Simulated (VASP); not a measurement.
Data:

```yaml
crystal:
  lattice:
    - [0.00000, 2.99706, 2.99706]
    - [2.99706, 0.00000, 2.99706]
    - [2.99706, 2.99706, 0.00000]
  atoms:
    - { symbol: Pb, position: [0.02502, 0.97498, 0.02502] }
    - { symbol: F, position: [0.25000, 0.25000, 0.25000] }
    - { symbol: F, position: [0.75000, 0.75000, 0.75000] }
```

The numbers are results of PBE GGA, VASP's PBE PAW potentials (set 64) (plane waves; VASP), not measurements. Settings: 600 eV cut-off, 6×6×6 Γ-centred mesh, Gaussian smearing of 0.050 eV, potentials Pb_d F.

### Question
Which forces act on the atoms, in eV/Å?

### Answer

| atom | Fx | Fy | Fz |
|---|---|---|---|
| Pb1 | 0.000 | -0.191 | 0.000 |
| F2 | 0.000 | 0.096 | 0.000 |
| F3 | 0.000 | 0.096 | 0.000 |

### Question
Give the stress tensor in GPa (positive for a compressed cell).

### Answer

```
0.38  0.00  0.00
0.00  0.56  0.00
0.00  0.00  0.38
```
The pressure is its mean diagonal, 0.44 GPa.

The compound is PbF2 in the fluorite structure, the β form. This cell was strained or had an atom moved on purpose.
